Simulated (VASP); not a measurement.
# CsInH4 (C2) in VASP: single point with PBEsol

Aim: the single point of CsInH4 with PBEsol.

Program: VASP 6.6.1. These are calculated values, not measurements. Logs are shortened: lines on timing, memory, paths and dates and some standing lists are left out, and cuts for length are marked.

## Step 1: The cell of the first run

The typed cell holds 12 atoms: a = 5.195 Å, b = 6.975 Å, c = 6.975 Å, α = 83.72°, β = 90.01°, γ = 90.01°.

## Step 2: Single point, PBEsol (atoms displaced along a vibrational mode)

Input file INCAR:

```
  PREC = Accurate
  ENCUT = 520
  EDIFF = 1E-6
  ISMEAR = 0
  SIGMA = 0.02
  LREAL = F
  LASPH = T
  NELM = 60
  ALGO = Normal
  ISIF = 2
  LWAVE = F
  LCHARG = T
  GGA = PS
  LELF = T
  LVHAR = T
  NBANDS = 38
```

Input file KPOINTS:

```
Automatic mesh
0
Gamma
  4 4 4
```

Input file POSCAR:

```
CsInH4
1.0
   -3.6728192677      3.6736849160      0.0000000000
   -3.6728192677     -3.6736849160     -4.6544481721
   -3.6728192677     -3.6736849160      4.6544481721
Cs In H
2 2 8
Direct
    0.0000000000     -0.0000001245      0.0000001245
    0.0000000000      0.5000001245      0.4999998755
    0.5001785218     -0.0000004737      0.4999995263
    0.4998214782      0.5000004737      0.0000004737
    0.2131812910      0.8978054840      0.6021680950
    0.2307063313      0.3836812952      0.1163125774
    0.7692936687      0.8836874226      0.6163187048
    0.7868187090      0.3978319050      0.1021945160
    0.5087470305      0.2482742101      0.5297893777
    0.4912855179      0.7482789253      0.0297698646
    0.5087144821      0.9702301354      0.2517210747
    0.4912529695      0.4702106223      0.7517257899
```

Potentials or basis: VASP PAW PBE potentials, release 64 (Cs_sv, In_d, H).

The run is started by

```bash
> cat potpaw_PBE.64/Cs_sv/POTCAR potpaw_PBE.64/In_d/POTCAR potpaw_PBE.64/H/POTCAR > POTCAR
> mpirun -np 1 vasp_std > vasp.out
```

OUTCAR:

```text
PREC = Accurate
   ENCUT = 520
   EDIFF = 1E-6
   ISMEAR = 0
   LREAL = F
   LASPH = T
   NELM = 60
   ISIF = 2
   GGA = PS

 ion  position               nearest neighbor table
   1  0.000  1.000  0.000-
   2  0.000  0.500  0.500-
   3  0.500  1.000  0.500-   9 1.77  11 1.77   7 1.77   5 1.77
   4  0.500  0.500  0.000-  12 1.77  10 1.77   6 1.77   8 1.77
   5  0.213  0.898  0.602-   3 1.77
   6  0.231  0.384  0.116-   4 1.77
   7  0.769  0.884  0.616-   3 1.77
   8  0.787  0.398  0.102-   4 1.77
   9  0.509  0.248  0.530-   3 1.77
  10  0.491  0.748  0.030-   4 1.77
  11  0.509  0.970  0.252-   3 1.77
  12  0.491  0.470  0.752-   4 1.77

  LATTYP: Found a base centered monoclinic cell.
 ALAT       =    10.3895259247
 B/A-ratio  =     0.8959885573
 C/A-ratio  =     0.5000000000
 COS(beta)  =    -0.0002356626

  Lattice vectors:

 A1 = (  -3.6728192677,  -3.6736849160,  -4.6544481721)
 A2 = (  -3.6728192677,  -3.6736849160,   4.6544481721)
 A3 = (  -3.6728192677,   3.6736849160,   0.0000000000)

Analysis of symmetry for initial positions (statically):
=====================================================================
 Subroutine PRICEL returns:
 Original cell was already a primitive cell.

 Routine SETGRP: Setting up the symmetry group for a
 base centered monoclinic supercell.

 Subroutine GETGRP returns: Found  2 space group operations
 (whereof  2 operations were pure point group operations)
 out of a pool of  4 trial point group operations.

The static configuration has the point symmetry C_2 .

Analysis of symmetry for dynamics (positions and initial velocities):
=====================================================================
 Subroutine PRICEL returns:
 Original cell was already a primitive cell.

 Routine SETGRP: Setting up the symmetry group for a
 base centered monoclinic supercell.

 Subroutine GETGRP returns: Found  2 space group operations
 (whereof  2 operations were pure point group operations)
 out of a pool of  4 trial point group operations.

The dynamic configuration has the point symmetry C_2 .

 Subroutine INISYM returns: Found  2 space group operations
 (whereof  2 operations are pure point group operations),
 and found     1 'primitive' translations

----------------------------------------------------------------------------------------

                                     Primitive cell

  volume of cell :     251.2058

  direct lattice vectors                    reciprocal lattice vectors
    -3.672819268  3.673684916  0.000000000    -0.136135204  0.136103126  0.000000000
    -3.672819268 -3.673684916 -4.654448172    -0.068067602 -0.068051563 -0.107424120
    -3.672819268 -3.673684916  4.654448172    -0.068067602 -0.068051563  0.107424120

  length of vectors
     5.194762962  6.974915772  6.974915772     0.192501570  0.144236456  0.144236456

  position of ions in fractional coordinates (direct lattice)
     0.000000000  0.999999876  0.000000124
     0.000000000  0.500000124  0.499999876
     0.500178522  0.999999526  0.499999526
     0.499821478  0.500000474  0.000000474
     0.213181291  0.897805484  0.602168095
     0.230706331  0.383681295  0.116312577
     0.769293669  0.883687423  0.616318705
     0.786818709  0.397831905  0.102194516
     0.508747030  0.248274210  0.529789378
     0.491285518  0.748278925  0.029769865
     0.508714482  0.970230135  0.251721075
     0.491252970  0.470210622  0.751725790

  ion indices of the primitive-cell ions
   primitive index   ion index
                 1           1
                 2           2
                 3           3
                 4           4
                 5           5
                 6           6
                 7           7
                 8           8
                 9           9
                10          10
                11          11
                12          12

----------------------------------------------------------------------------------------

 KPOINTS: Automatic mesh

Automatic generation of k-mesh.
 Grid dimensions read from file:
 generate k-points for:    4    4    4

 Generating k-lattice:

  Cartesian coordinates                     Fractional coordinates (reciprocal lattice)
    -0.034033801  0.034025781  0.000000000     0.250000000  0.000000000  0.000000000
    -0.017016900 -0.017012891 -0.026856030     0.000000000  0.250000000 -0.000000000
    -0.017016900 -0.017012891  0.026856030     0.000000000 -0.000000000  0.250000000

  Length of vectors
     0.048125393  0.036059114  0.036059114

  Shift w.r.t. Gamma in fractional coordinates (k-lattice)
     0.000000000  0.000000000  0.000000000

 Subroutine IBZKPT returns following result:
 ===========================================

 Found     24 irreducible k-points:

 Following reciprocal coordinates:
            Coordinates               Weight
  0.000000  0.000000  0.000000      1.000000
  0.250000  0.000000  0.000000      2.000000
  0.500000  0.000000  0.000000      1.000000
  0.000000  0.250000 -0.000000      4.000000
  0.250000  0.250000 -0.000000      4.000000
  0.500000  0.250000 -0.000000      4.000000
[... 16 lines left out ...]
  0.250000  0.500000  0.500000      2.000000
  0.500000  0.500000  0.500000      1.000000
   k-points           NKPTS =     24   k-points in BZ     NKDIM =     24   number of bands    NBANDS=     38
   number of dos      NEDOS =    301   number of ions     NIONS =     12
   total plane-waves  NPLWV = 116640
   dimension x,y,z NGX =    40 NGY =   54 NGZ =   54
   dimension x,y,z NGXF=    80 NGYF=  108 NGZF=  108
   ions per type =               2   2   8
   NGX,Y,Z   is equivalent  to a cutoff of  12.80, 12.87, 12.87 a.u.
   NGXF,Y,Z  is equivalent  to a cutoff of  25.60, 25.74, 25.74 a.u.
 SYSTEM =  unknown system
   PREC   = accura    normal or accurate (medium, high low for compatibility)
   ISTART =      0    job   : 0-new  1-cont  2-samecut
   ICHARG =      2    charge: 1-file 2-atom 10-const
   ISPIN  =      1    spin polarized calculation?
   LNONCOLLINEAR =      F non collinear calculations
   LSORBIT =      F    spin-orbit coupling
   LASPH  =      T    aspherical Exc in radial PAW
   ENCUT  =  520.0 eV  38.22 Ry    6.18 a.u.   9.66 12.97 12.97*2*pi/ulx,y,z
   NELM   =     60;   NELMIN=  2; NELMDL= -5     # of ELM steps
   EDIFF  = 0.1E-05   stopping-criterion for ELM
   LREAL  =      F    real-space projection
   EDIFFG = 0.1E-04   stopping-criterion for IOM
   NSW    =      0    number of steps for IOM
   IBRION =     -1    ionic relax: 0-MD 1-quasi-New 2-CG
   NFREE  =      0    steps in history (QN), initial steepest desc. (CG)
   ISIF   =      2    stress and relaxation
   ISYM   =      2    0-nonsym 1-usesym 2-fastsym
   POTIM  = 0.5000    time-step for ionic-motion
   TEBEG  =    0.0;   TEEND  =   0.0 temperature during run
   PSTRESS=    0.0 pullay stress
   NELECT =      52.0000    total number of electrons
   NUPDOWN=      -1.0000    fix difference up-down
   EMIN   =  10.00;   EMAX   =-10.00  energy-range for DOS
   EFERMI =   0.00;   METHOD = LEGACY
   ISMEAR =     0;   SIGMA  =   0.02  broadening in eV -4-tet -1-fermi 0-gaus
   EFERMI_NEDOS =   21; number of points for ismear=-14 and -15
   IALGO  =     38    algorithm
   IMIX   =      4    mixing-type and parameters
     AMIX     =   0.40;   BMIX     =  1.00
     AMIX_MAG =   1.60;   BMIX_MAG =  1.00
  volume/ion in A,a.u.               =      20.93       141.27
  Fermi-wavevector in a.u.,A,eV,Ry     =   0.968425  1.830058 12.760187  0.937847
  Thomas-Fermi vector in A             =   2.098393
   LORBIT       =      0    0 simple, 1 ext, 2 COOP (PROOUT), +10 PAW based schemes
   GGA     = PS    functional components
   LHFCALC =     F    Hartree Fock is set to
   AEXX    =    0.0000 exact exchange contribution
   IVDW    =     0    specifies the selected vdW correction
   LEPSILON=     F    determine dielectric tensor
   LRPA    =     F    only Hartree local field effects (RPA)
 non-spin polarized calculation
 Gauss-broadening in eV      SIGMA  =   0.02
  energy-cutoff  :      520.00
  volume of cell :      251.21
 maximum number of plane-waves:      6834
 NGX is ok and might be reduce to    40
   NGX = 19   NGY = 25   NGZ = 25

 number of electron      51.9999980 magnetization

 Free energy of the ion-electron system (eV)
  ---------------------------------------------------
  ext. energy  EPLUGINS =         0.00000000
  ---------------------------------------------------
  free energy    TOTEN  =       -34.49755483 eV

  energy without entropy =      -34.49755483  energy(sigma->0) =      -34.49755483

 E-fermi :  -0.2372     XC(G=0):  -7.4789

 val. band max:       -0.3747808035   @ k =   0.5000   0.5000   0.5000
 cond. band min:       2.8521503432   @ k =   0.0000  -0.2500   0.2500
 fundamental gap:      3.2269311467
 Fermi energy:        -0.2372113706

 k-point     1 :       0.0000    0.0000    0.0000
  band No.  band energies     occupation
      1     -21.0906      2.00000
      2     -21.0683      2.00000
      3     -12.8494      2.00000
      4     -12.8414      2.00000
      5     -12.8397      2.00000
      6     -12.8324      2.00000
[... 30 lines left out ...]
     37       6.1920      0.00000
     38       6.8180      0.00000

 k-point     2 :       0.2500    0.0000    0.0000
  band No.  band energies     occupation
      1     -21.0880      2.00000
      2     -21.0659      2.00000
      3     -12.8459      2.00000
      4     -12.8410      2.00000
      5     -12.8399      2.00000
      6     -12.8340      2.00000
[... 30 lines left out ...]
     37       6.6926      0.00000
     38       7.0091      0.00000
[... 859 lines left out ...]
     37       6.1418      0.00000
     38       6.7533      0.00000

 k-point    24 :       0.5000    0.5000    0.5000
  band No.  band energies     occupation
      1     -21.0804      2.00000
      2     -21.0682      2.00000
      3     -12.8414      2.00000
      4     -12.8381      2.00000
      5     -12.8339      2.00000
      6     -12.8334      2.00000
[... 30 lines left out ...]
     37       7.2276      0.00000
     38       7.5624      0.00000

------------------------ aborting loop because EDIFF is reached ----------------------------------------

  FORCE on cell =-STRESS in cart. coord.  units (eV):
  Direction    XX          YY          ZZ          XY          YZ          ZX
  --------------------------------------------------------------------------------------
  -------------------------------------------------------------------------------------
  Total       -0.1554936     -0.1595944     -0.1633887      0.0184002      0.0000000      0.0000000
  in kB       -0.9917300     -1.0178847     -1.0420847      0.1173554      0.0000000      0.0000000
  external PRESSURE =      -1.0172331 kB  Pullay stress =       0.0000000 kB

 VOLUME and BASIS-vectors are now :
 -----------------------------------------------------------------------------
  energy-cutoff  :      520.00
  volume of cell :      251.21
      direct lattice vectors                 reciprocal lattice vectors
    -3.672819268  3.673684916  0.000000000    -0.136135204  0.136103126  0.000000000
    -3.672819268 -3.673684916 -4.654448172    -0.068067602 -0.068051563 -0.107424120
    -3.672819268 -3.673684916  4.654448172    -0.068067602 -0.068051563  0.107424120

 POSITION                                       TOTAL-FORCE (eV/Angst)
 -----------------------------------------------------------------------------------
     -3.67282     -3.67368     -4.65445         0.000000      0.000000     -0.001276
     -3.67282     -3.67368     -0.00000         0.000000      0.000000     -0.001311
     -7.34629     -3.67303     -2.32722        -0.006966      0.007041      0.009362
     -3.67217     -0.00066     -2.32722         0.006966     -0.007041      0.009362
     -6.29211     -4.72727     -1.37603        -0.012451      0.012569     -0.020809
     -2.68373     -0.98928     -1.24445        -0.017964      0.018068     -0.009846
     -8.33473     -2.68441     -1.24445         0.017964     -0.018068     -0.009846
     -4.72635      1.05358     -1.37603         0.012451     -0.012569     -0.020809
     -4.72622     -0.98938      1.31030         0.004923      0.009977      0.011299
     -4.66204     -1.05348     -3.34426         0.009873      0.005037      0.011288
     -6.35642     -2.62021     -3.34426        -0.009873     -0.005037      0.011288
     -6.29223     -2.68430      1.31030        -0.004923     -0.009977      0.011299
 -----------------------------------------------------------------------------------
    total drift:                                0.000000      0.000000     -0.000157

  FREE ENERGIE OF THE ION-ELECTRON SYSTEM (eV)
  ---------------------------------------------------
  free  energy   TOTEN  =       -34.4975548350 eV

  energy  without entropy=      -34.4975548350  energy(sigma->0) =      -34.49755483
```

It took 6.4 min on 1 thread of Intel Xeon 8259CL, shared host; peak memory 0.46 GiB.

What came out:

```
Free energy            : -34.4976 eV
Pressure               : -0.1 GPa
Largest force          : 0.027 eV/Å
Band gap on the k mesh : 3.23 eV
```

Forces in eV/Å, atoms in the order of the input:
```
Cs   0.000  0.000 -0.001
Cs   0.000  0.000 -0.001
In  -0.007  0.007  0.009
In   0.007 -0.007  0.009
H   -0.012  0.013 -0.021
H   -0.018  0.018 -0.010
H    0.018 -0.018 -0.010
H    0.012 -0.013 -0.021
H    0.005  0.010  0.011
H    0.010  0.005  0.011
H   -0.010 -0.005  0.011
H   -0.005 -0.010  0.011
```

Caveat: the cell differs from its parent crystal (atoms displaced along a vibrational mode); the PAW data sets were made with another functional, which shifts forces and pressure a little; spin-orbit coupling is left out, which moves the levels of the heavy elements. A k mesh can miss the band edges.
